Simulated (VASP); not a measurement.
## HfIBr: single point with PBE+D3(BJ)

The system is HfIBr, a slab with vacuum.

```
CELL_PARAMETERS angstrom
3.46831 0.00000 0.00000
-1.73415 3.06494 0.00000
0.00000 0.00000 32.00000
ATOMIC_POSITIONS crystal
Hf 0.99983 0.99965 0.50197
Br 0.33123 0.66246 0.56123
I 0.66894 0.33789 0.43680
```

The cell was built by a generator and needn't be a form met in nature.

The cell isn't the ideal one: strain along x -0.020, atoms relaxed.

| Quantity | Value |
| --- | --- |
| Program | VASP 6.6.1 |
| Task | single point |
| Functional | PBE |
| Dispersion | D3(BJ) |
| Potentials or basis | VASP PAW PBE potentials, release 64 (Hf_pv, Br, I) |
| Cutoff | 520 eV |
| k mesh | 15 × 15 × 1 |
| Occupations | gaussian, width 0.1 eV |
| Spin | no spin polarisation |
| Dipole correction | yes |
| Further INCAR settings | ALGO = Fast; EDIFF = 1e-07; NBANDS = 19 |

* Largest force: 0.051 eV/Å
* Band gap on the k mesh: none (metal or under the smearing width)
* Dispersion energy per atom: -0.288 eV

Forces in eV/Å, atoms in the order of the input:
```
Hf   0.000  0.004  0.001
Br   0.000 -0.002 -0.051
I    0.000 -0.002  0.050
```

Levels at points of the mesh, in eV from the Fermi level:
| k point | band 9 | band 10 | band 11 | band 12 | band 13 | band 14 | band 15 | band 16 |
| --- | --- | --- | --- | --- | --- | --- | --- | --- |
| (0.00, 0.00, 0.00) | -3.50 | -1.73 | -1.55 | -1.28 | 0.64 | 0.89 | 2.09 | 2.40 |

It took 7.9 min on 1 thread of AMD EPYC 9R45 (Zen 5) (shared host), peak memory 0.78 GiB.

The run has no spin-orbit coupling, so splittings on Hf, I are missing.
